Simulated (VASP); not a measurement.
Input for VASP

File KPOINTS:
```
Automatic mesh
0
Gamma
7 7 7
0 0 0
```

INCAR:
```
SYSTEM = MgTe
PREC = Accurate
ENCUT = 520
EDIFF = 1E-7
NELM = 100
ALGO = Normal
LREAL = .FALSE.
LASPH = .TRUE.
ISMEAR = 0
SIGMA = 0.05
GGA = CX
LUSE_VDW = .TRUE.
AGGAC = 0.0
LMAXMIX = 4
LWAVE = .FALSE.
LCHARG = .FALSE.
ISIF = 2
```

### POSCAR
```
MgTe
1
    0.0000000000     3.2625996595     3.2625996595
    3.2625996595     0.0000000000     3.2625996595
    3.2625996595     3.2625996595     0.0000000000
Mg Te
1 1
Direct
  0.0000000000   0.0000000000   0.0000000000
  0.2500000000   0.2500000000   0.2500000000
```

POTCAR, in this order: Mg Te (PBE.64 set). Program: vasp_std.

Write an equivalent input for Quantum ESPRESSO's pw.x.

One equivalent input (not run):
```
&CONTROL
  calculation = 'scf'
  pseudo_dir = './pseudo'
  outdir = './out'
  tprnfor = .true.
  tstress = .true.
/
&SYSTEM
  ibrav = 0
  nat = 2
  ntyp = 2
  ecutwfc = 84
  occupations = 'smearing'
  smearing = 'gaussian'
  degauss = 0.003675
  input_dft = 'vdw-df-cx'
/
&ELECTRONS
  conv_thr = 7.3e-09
  electron_maxstep = 100
/
ATOMIC_SPECIES
  Mg 24.305 Mg.upf
  Te 127.600 Te.upf
CELL_PARAMETERS angstrom
     0.0000000    3.2625997    3.2625997
     3.2625997    0.0000000    3.2625997
     3.2625997    3.2625997    0.0000000
ATOMIC_POSITIONS crystal
  Mg   0.0000000  0.0000000  0.0000000
  Te   0.2500000  0.2500000  0.2500000
K_POINTS automatic
  7 7 7 0 0 0
```
What does not carry over: the potentials are each code's own (VASP's PAW set, PseudoDojo norm-conserving files in pw.x), so ENCUT and ecutwfc are chosen apart and not converted; conv_thr bounds pw.x's estimated SCF error, while EDIFF bounds the energy change between steps.

The compound is MgTe in the zinc blende structure, whereas wurtzite is the usual form. This cell is one point of a volume scan, at 1.03 of the reference volume.
